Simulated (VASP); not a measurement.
All values below come from LDA (Ceperley-Alder, Perdew-Zunger), VASP's LDA PAW potentials (set 64) (plane waves; VASP 6.6.1).

A VASP calculation is set up with these files.

INCAR:
```
ALGO  =  Normal
EDIFF  =  1E-7
ENCUT  =  520
ICHARG  =  11
ISMEAR  =  0
LASPH  =  .TRUE.
LCHARG  =  .FALSE.
LMAXMIX  =  6
LORBIT  =  11
LREAL  =  .FALSE.
LWAVE  =  .FALSE.
NELM  =  100
PREC  =  Accurate
SIGMA  =  0.05
SYSTEM  =  WSi2
```

POSCAR:
```
WSi2
1.0
 -1.5938363176   1.5938363176   3.8914768088
  1.5938363176  -1.5938363176   3.8914768088
  1.5938363176   1.5938363176  -3.8914768088
Si W
2 1
Cartesian
 -0.0000000000   0.0000000000   5.1783389273
  0.0000000000  -0.0000000000   2.6046146903
  0.0000000000   0.0000000000   0.0000000000
```

File KPOINTS:
```
k-points along high-symmetry lines
10
Line-mode
Reciprocal
  0.000000   0.000000   0.000000 ! GAMMA
  0.000000   0.000000   0.500000 ! X

  0.000000   0.000000   0.500000 ! X
  0.250000   0.250000   0.250000 ! P

  0.250000   0.250000   0.250000 ! P
  0.000000   0.500000  -0.000000 ! N

  0.000000   0.500000  -0.000000 ! N
  0.000000   0.000000   0.000000 ! GAMMA

  0.000000   0.000000   0.000000 ! GAMMA
  0.500000   0.500000  -0.500000 ! M

  0.500000   0.500000  -0.500000 ! M
  0.292017   0.707983  -0.292017 ! S

 -0.292017   0.292017   0.292017 ! S_0
  0.000000   0.000000   0.000000 ! GAMMA

  0.000000   0.000000   0.500000 ! X
 -0.084034   0.084034   0.500000 ! R

  0.500000   0.500000  -0.084034 ! G
  0.500000   0.500000  -0.500000 ! M
```

POTCAR, in this order: Si W_sv (LDA.64 set). Program: vasp_std. Read from the step before: CHGCAR.

The run wrote:

### OSZICAR
```
       N       E                     dE             d eps       ncg     rms          rms(c)
DAV:   1     0.127291504955E+03    0.12729E+03   -0.11359E+04  2700   0.149E+03
DAV:   2    -0.221840700549E+02   -0.14948E+03   -0.14734E+03  3162   0.358E+02
DAV:   3    -0.262151073896E+02   -0.40310E+01   -0.38410E+01  3603   0.515E+01
DAV:   4    -0.262474949938E+02   -0.32388E-01   -0.32368E-01  3120   0.536E+00
DAV:   5    -0.262479380111E+02   -0.44302E-03   -0.44300E-03  3589   0.618E-01
DAV:   6    -0.262479492033E+02   -0.11192E-04   -0.11191E-04  3183   0.962E-02
DAV:   7    -0.262479495914E+02   -0.38808E-06   -0.38715E-06  3667   0.166E-02
DAV:   8    -0.262479496046E+02   -0.13264E-07   -0.14236E-07  2884   0.318E-03
   1 F= -.26247950E+02 E0= -.26247431E+02  d E =-.103713E-02
```

File OUTCAR:
```
 val. band max:       12.3253523164   @ k =   0.2500   0.2500   0.2500

 cond. band min:      12.3962327935   @ k =   0.5000   0.5000  -0.2689



 k-point     1 :       0.0000    0.0000    0.0000
  band No.  band energies     occupation
      1     -61.1417      2.00000
      2     -25.6912      2.00000
      3     -25.6486      2.00000
      4     -25.6486      2.00000
      5      -1.9685      2.00000
      6       5.2482      2.00000
      7       8.5179      2.00000
      8       8.7570      2.00000
      9       9.3278      2.00000
     10       9.3278      2.00000
     11      12.8405      0.00000
     12      15.1023      0.00000
     13      15.1507      0.00000
     14      15.4001      0.00000
     15      15.4001      0.00000

 k-point     2 :       0.0000    0.0000    0.0556
  band No.  band energies     occupation
      1     -61.1412      2.00000
      2     -25.6898      2.00000
      3     -25.6559      2.00000
      4     -25.6550      2.00000
      5      -1.8659      2.00000
      6       5.3427      2.00000
      7       8.1243      2.00000
      8       8.7847      2.00000
      9       9.0600      2.00000
     10       9.7429      2.00000
     11      12.3206      1.34056
     12      14.9381      0.00000
     13      15.4702      0.00000
     14      15.4755      0.00000
     15      15.5020      0.00000

 k-point     3 :       0.0000    0.0000    0.1111
  band No.  band energies     occupation
      1     -61.1396      2.00000
      2     -25.6857      2.00000
      3     -25.6765      2.00000
      4     -25.6732      2.00000
      5      -1.5629      2.00000
      6       5.6107      2.00000
      7       7.5748      2.00000
      8       8.4227      2.00000
      9       8.8710      2.00000
     10      10.2889      2.00000
     11      11.1942      2.00000
     12      14.7103      0.00000
     13      15.6736      0.00000
     14      15.7195      0.00000
     15      16.1179      0.00000

...
```

The density is held fixed in this step, so its total energy and stress have no physical meaning. Unless said otherwise, spin-orbit coupling is left out, though it shifts the bands of the heavy elements here.

The run gives a metal: band 11 is empty at GAMMA and full a little further along the path, so it crosses the Fermi level. The printed "val. band max" and "cond. band min" are only the nearest levels below and above the Fermi level on this path, and their difference is no band gap.

The compound is WSi2 in the MoSi2 type structure. It was relaxed first.
